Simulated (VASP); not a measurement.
Output of a VASP run:

OUTCAR:
```
 ion  position               nearest neighbor table
   1  0.333  0.667  0.250-   4 2.53   5 2.53   4 2.53   5 2.53   4 2.53   5 2.53
   2  0.667  0.333  0.750-   3 2.53   6 2.53   3 2.53   6 2.53   3 2.53   6 2.53
   3  0.333  0.667  0.879-   2 2.53   2 2.53   2 2.53
   4  0.667  0.333  0.379-   1 2.53   1 2.53   1 2.53
   5  0.667  0.333  0.121-   1 2.53   1 2.53   1 2.53
   6  0.333  0.667  0.621-   2 2.53   2 2.53   2 2.53
  LATTYP: Found a hexagonal cell.
 ALAT       =     3.2900003651
 C/A-ratio  =     3.9300907493
 Subroutine PRICEL returns:
 Original cell was already a primitive cell.
 Subroutine GETGRP returns: Found 24 space group operations
The static configuration has the point symmetry D_3d.
 The point group associated with its full space group is D_6h.
The dynamic configuration has the point symmetry D_3d.
 Subroutine INISYM returns: Found 24 space group operations
 Subroutine IBZKPT returns following result:
 Found      1 irreducible k-points:

 Following reciprocal coordinates:
            Coordinates               Weight
  0.000000  0.000000  0.000000      1.000000
   k-points           NKPTS =      1   k-points in BZ     NKDIM =      1   number of bands    NBANDS=     31
   number of dos      NEDOS =    301   number of ions     NIONS =      6
   total plane-waves  NPLWV =  32000
   dimension x,y,z NGX =    20 NGY =   20 NGZ =   80
   dimension x,y,z NGXF=    40 NGYF=   40 NGZF=  160
   ions per type =               2   4
   PREC   = accura    normal or accurate (medium, high low for compatibility)
   ISTART =      0    job   : 0-new  1-cont  2-samecut
   ICHARG =      2    charge: 1-file 2-atom 10-const
   ISPIN  =      1    spin polarized calculation?
   LNONCOLLINEAR =      F non collinear calculations
   LSORBIT =      F    spin-orbit coupling
   INIWAV =      1    electr: 0-lowe 1-rand  2-diag
   ENCUT  =  300.0 eV  22.05 Ry    4.70 a.u.   4.65  4.65 18.26*2*pi/ulx,y,z
   NELM   =    100;   NELMIN=  2; NELMDL= -5     # of ELM steps
   EDIFF  = 0.1E-05   stopping-criterion for ELM
   LREAL  =      F    real-space projection
   NLSPLINE    = F    spline interpolate recip. space projectors
   LMAXMIX     =    4 max onsite mixed and CHGCAR
   VOSKOWN=      0    Vosko Wilk Nusair interpolation
   EDIFFG = 0.1E-04   stopping-criterion for IOM
   NSW    =      0    number of steps for IOM
   NBLOCK =      1;   KBLOCK =      1    inner block; outer block
   IBRION =     -1    ionic relax: 0-MD 1-quasi-New 2-CG
   NFREE  =      0    steps in history (QN), initial steepest desc. (CG)
   ISIF   =      2    stress and relaxation
   ISYM   =      2    0-nonsym 1-usesym 2-fastsym
   TEIN   =    0.0    initial temperature
   TEBEG  =    0.0;   TEEND  =   0.0 temperature during run
   SMASS  =  -3.00    Nose mass-parameter (am)
   PSTRESS=    0.0 pullay stress
   NELECT =      52.0000    total number of electrons
   EFERMI =   0.00;   METHOD = LEGACY
   ISMEAR =    -1;   SIGMA  =   0.01  broadening in eV -4-tet -1-fermi 0-gaus
   IALGO  =     38    algorithm
   LDIAG  =      T    sub-space diagonalisation (order eigenvalues)
   IMIX   =      4    mixing-type and parameters
     AMIX     =   0.40;   BMIX     =  1.00
     AMIX_MAG =   1.60;   BMIX_MAG =  1.00
     AMIN     =   0.10
   GGA     = PS    functional components
   VOSKOWN =     0    Vosko Wilk Nusair interpolation
   LHFCALC =     F    Hartree Fock is set to
   LHFONE  =     F    Hartree Fock one center treatment
   AEXX    =    0.0000 exact exchange contribution
   IVDW    =     0    specifies the selected vdW correction
   LEPSILON=     F    determine dielectric tensor
   LRPA    =     F    only Hartree local field effects (RPA)
  energy-cutoff  :      300.00
  volume of cell :      121.21
      direct lattice vectors                 reciprocal lattice vectors
     1.645000000 -2.849224000  0.000000000     0.303951368 -0.175486378  0.000000000
     1.645000000  2.849224000  0.000000000     0.303951368  0.175486378  0.000000000
     0.000000000  0.000000000 12.930000000     0.000000000  0.000000000  0.077339520
 k-point     1 :   0.0000 0.0000 0.0000  plane waves:    1441
 maximum number of plane-waves:      1441
```

### OSZICAR
```
       N       E                     dE             d eps       ncg     rms          rms(c)
DAV:   1     0.326208882307E+03    0.32621E+03   -0.23308E+04    78   0.101E+03
DAV:   2    -0.123600657999E+02   -0.33857E+03   -0.33163E+03    84   0.315E+02
DAV:   3    -0.263634827753E+02   -0.14003E+02   -0.13939E+02    84   0.553E+01
DAV:   4    -0.266110951700E+02   -0.24761E+00   -0.24755E+00    62   0.726E+00
DAV:   5    -0.266296612654E+02   -0.18566E-01   -0.18562E-01   100   0.135E+00    0.197E+01
DAV:   6    -0.250522821722E+02    0.15774E+01   -0.21246E+01    78   0.163E+01    0.170E+01
DAV:   7    -0.237686244248E+02    0.12837E+01   -0.12734E+01    70   0.156E+01    0.619E+00
DAV:   8    -0.233079745798E+02    0.46065E+00   -0.21581E+00    78   0.607E+00    0.194E+00
DAV:   9    -0.233343152976E+02   -0.26341E-01   -0.18622E-01    84   0.199E+00    0.714E-01
DAV:  10    -0.233358740568E+02   -0.15588E-02   -0.10338E-02    77   0.469E-01    0.326E-01
DAV:  11    -0.233359375849E+02   -0.63528E-04   -0.13410E-03    84   0.175E-01    0.139E-01
DAV:  12    -0.233360025735E+02   -0.64989E-04   -0.41862E-04    77   0.105E-01    0.243E-02
DAV:  13    -0.233360112860E+02   -0.87125E-05   -0.42421E-05    68   0.324E-02    0.114E-02
DAV:  14    -0.233360114317E+02   -0.14571E-06   -0.30067E-06    53   0.920E-03
   1 F= -.23336011E+02 E0= -.23336011E+02  d E =-.164507E-15
```

OUTCAR:
```
------------------------ aborting loop because EDIFF is reached ----------------------------------------
  FORCE on cell =-STRESS in cart. coord.  units (eV):
  Direction    XX          YY          ZZ          XY          YZ          ZX
  --------------------------------------------------------------------------------------
  Total       25.7851214     25.7851290     -3.6682921      0.0000000      0.0000000     -0.0000000
  in kB      340.8464270    340.8465279    -48.4901447      0.0000000      0.0000000     -0.0000000
  external PRESSURE =     211.0676034 kB  Pullay stress =       0.0000000 kB
  volume of cell :      121.21
      direct lattice vectors                 reciprocal lattice vectors
     1.645000000 -2.849224000  0.000000000     0.303951368 -0.175486378  0.000000000
     1.645000000  2.849224000  0.000000000     0.303951368  0.175486378  0.000000000
     0.000000000  0.000000000 12.930000000     0.000000000  0.000000000  0.077339520
  FREE ENERGIE OF THE ION-ELECTRON SYSTEM (eV)
  ---------------------------------------------------
  free  energy   TOTEN  =       -23.3360114317 eV

  energy  without entropy=      -23.3360114317  energy(sigma->0) =      -23.33601143
```
(Selected blocks of OUTCAR.)

### POSCAR
```
MoSe2
1
    1.6450000000    -2.8492240000     0.0000000000
    1.6450000000     2.8492240000     0.0000000000
    0.0000000000     0.0000000000    12.9300000000
Mo Se
2 4
Direct
  0.3333330000   0.6666670000   0.2500000000
  0.6666670000   0.3333330000   0.7500000000
  0.3333330000   0.6666670000   0.8790000000
  0.6666670000   0.3333330000   0.3790000000
  0.6666670000   0.3333330000   0.1210000000
  0.3333330000   0.6666670000   0.6210000000
```

Reconstruct the remaining input files.

This is not unique; one that fits is the input of the run itself, PBEsol GGA, plane waves, VASP's PBE PAW potentials (set 64).

KPOINTS:
```
Automatic mesh
0
Gamma
1 1 1
0 0 0
```

INCAR:
```
SYSTEM = MoSe2
PREC = Accurate
ENCUT = 300
EDIFF = 1E-6
NELM = 100
ALGO = Normal
LREAL = .FALSE.
LASPH = .TRUE.
ISMEAR = -1
SIGMA = 0.01
GGA = PS
LMAXMIX = 4
LWAVE = .FALSE.
LCHARG = .FALSE.
ISIF = 2
```

POTCAR, in this order: Mo_sv Se (PBE.64 set). Program: vasp_std.

At this cut-off the stress carries a Pulay error, which pulls relaxed volumes low.

The structure is a typed MoSe2 crystal (P6_3/mmc). The cell was not relaxed at this level. The k-mesh is coarse (spacing up to 2.21 per Å, 2π included), so the numbers may not be converged in it. The run is one of a series of settings (KPOINTS 1×1×1 Γ-centred mesh against the base run), some of them coarse on purpose.
